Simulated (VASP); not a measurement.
Computed with PBE GGA, VASP's PBE PAW potentials (set 64) (plane waves; VASP).

The input files of a VASP run:

INCAR:
```
SYSTEM=MgI2
PREC=Accurate; ENCUT=300; LREAL=.False.
LASPH=.True.
EDIFF=1E-8; NELM=100; ALGO=Normal
LMAXMIX=4
ISMEAR=-1; SIGMA=0.01
GGA=PE
IBRION=8; NSW=1; ISIF=2
LWAVE=.False.; LCHARG=.False.
LEPSILON=.True.
```

### POSCAR
```
MgI2
1
    2.0816400000    -3.6055060000     0.0000000000
    2.0816400000     3.6055060000     0.0000000000
    0.0000000000     0.0000000000     6.8819520000
Mg I
1 2
Direct
  0.0000000000   0.0000000000   0.0000000000
  0.3333330000   0.6666670000   0.2420000000
  0.6666670000   0.3333330000   0.7580000000
```

**KPOINTS**
```
Regular mesh
0
G
5 5 3
```

POTCAR, in this order: Mg I (PBE.64 set). Program: vasp_std.

### Question
What does the run give for the energy per atom (σ→0), pressure?

### Answer

| Item | Result |
|---|---|
| energy per atom (σ→0) | -2.566 eV/atom |
| pressure | 1.02 GPa |

### OSZICAR
```
...
RMM:   6    -0.100000165443E+00    0.19263E-05   -0.20687E-06   533   0.723E-03    0.246E-03
RMM:   7    -0.999988219965E-01    0.13434E-05   -0.19221E-07   539   0.203E-03    0.107E-03
RMM:   8    -0.999968395735E-01    0.19824E-05    0.27468E-08   522   0.119E-03    0.337E-04
RMM:   9    -0.999974043348E-01   -0.56476E-06    0.28986E-07   543   0.283E-04    0.129E-04
RMM:  10    -0.999976284404E-01   -0.22411E-06    0.78741E-08   527   0.218E-04    0.353E-05
RMM:  11    -0.999975888313E-01    0.39609E-07    0.13805E-07   556   0.691E-05    0.117E-05
RMM:  12    -0.999975973141E-01   -0.84828E-08    0.78806E-08   514   0.611E-05    0.590E-06
 Linear response finished
```

The structure is a typed MgI2 crystal (P-3m1). The cell was not relaxed at this level. The run is one of a series of settings (EDIFF = 1E-8, IBRION = 8, LEPSILON = .TRUE., NSW = 1 against the base run), some of them coarse on purpose.
